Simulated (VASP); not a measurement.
Here is the system:

```
CELL_PARAMETERS angstrom
      2.82628     0.00000     0.00000
      0.00000     2.82628     0.00000
      0.00000     0.00000     3.55229
ATOMIC_POSITIONS crystal
  Cu 0.00000 0.00000 0.00000
  Au 0.50000 0.50000 0.50000
```

Computed with PBEsol GGA, VASP's PBE PAW potentials (set 64) (plane waves; VASP). Numerical set-up: 480 eV cut-off, 16×16×12 Γ-centred mesh, first-order Methfessel-Paxton smearing of 0.10 eV, potentials Cu Au.

Each row applies one change to this cell, which was relaxed at other settings and keeps the small stress of the first row; at a fixed cut-off the stress holds a Pulay part, so it need not integrate to ΔE exactly. Stress is in GPa, positive when the cell is compressed.

| change | ΔE (meV/atom) | σxx | σyy | σzz | largest shear component, with its sign (GPa) | largest force (eV/Å) |
|---|---|---|---|---|---|---|
| none | 0.0 | -0.01 | -0.01 | 0.57 | 0.00 | 0.000 |
| biaxial strain of +0.5 % in the xy plane | 0.6 | -1.75 | -1.75 | -1.00 | 0.00 | 0.000 |
| biaxial strain of -0.5 % in the xy plane | 1.0 | 1.80 | 1.80 | 2.10 | 0.00 | 0.000 |
| biaxial strain of +1.0 % in the xy plane | 2.6 | -3.36 | -3.36 | -2.49 | 0.00 | 0.000 |
| biaxial strain of -1.0 % in the xy plane | 3.7 | 3.81 | 3.81 | 3.75 | 0.00 | 0.000 |
| biaxial strain of +1.5 % in the xy plane | 6.1 | -4.91 | -4.91 | -3.87 | 0.00 | 0.000 |
| biaxial strain of -1.5 % in the xy plane | 8.2 | 5.97 | 5.97 | 5.50 | 0.00 | 0.000 |
| biaxial strain of +2.0 % in the xy plane | 10.9 | -6.40 | -6.40 | -5.14 | 0.00 | 0.000 |
| biaxial strain of -2.0 % in the xy plane | 14.7 | 8.26 | 8.26 | 7.37 | 0.00 | 0.000 |
| biaxial strain of +2.5 % in the xy plane | 17.2 | -7.77 | -7.77 | -6.39 | 0.00 | 0.000 |
| biaxial strain of -2.5 % in the xy plane | 23.2 | 10.64 | 10.64 | 9.41 | 0.00 | 0.000 |
| biaxial strain of +3.0 % in the xy plane | 24.6 | -8.99 | -8.99 | -7.68 | 0.00 | 0.000 |
| biaxial strain of -3.0 % in the xy plane | 33.8 | 13.13 | 13.13 | 11.66 | 0.00 | 0.000 |

Failed runs are left out, and for metals the shear rows, which the mesh's noise covers.

The compound is CuAu in the L1_0 structure.
